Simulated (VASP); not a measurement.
Given:

```xyz
2
Lattice="4.0457 -0.0303 0.0000 -0.0303 4.0457 0.0000 0.0000 0.0000 4.0457" Properties=species:S:1:pos:R:3 pbc="T T T"
Tl     0.0000     0.0000     0.0000
Br     2.0077     2.0077     2.0229
```

These are PBE GGA, VASP's PBE PAW potentials (set 64) (plane waves; VASP 6.6.1) values and carry that method's errors. Settings: 480 eV cut-off, 6×6×6 Γ-centred mesh, Gaussian smearing of 0.050 eV, potentials Tl_d Br.

Task: Estimate the energy per atom (σ→0).

Result: 
```
Quantity                       Result
---------------------  --------------
energy per atom (σ→0)  -2.772 eV/atom
```

Only differences to runs with the same potentials and settings are physical.

The compound is TlBr in the CsCl type structure. This cell was strained or had an atom moved on purpose.
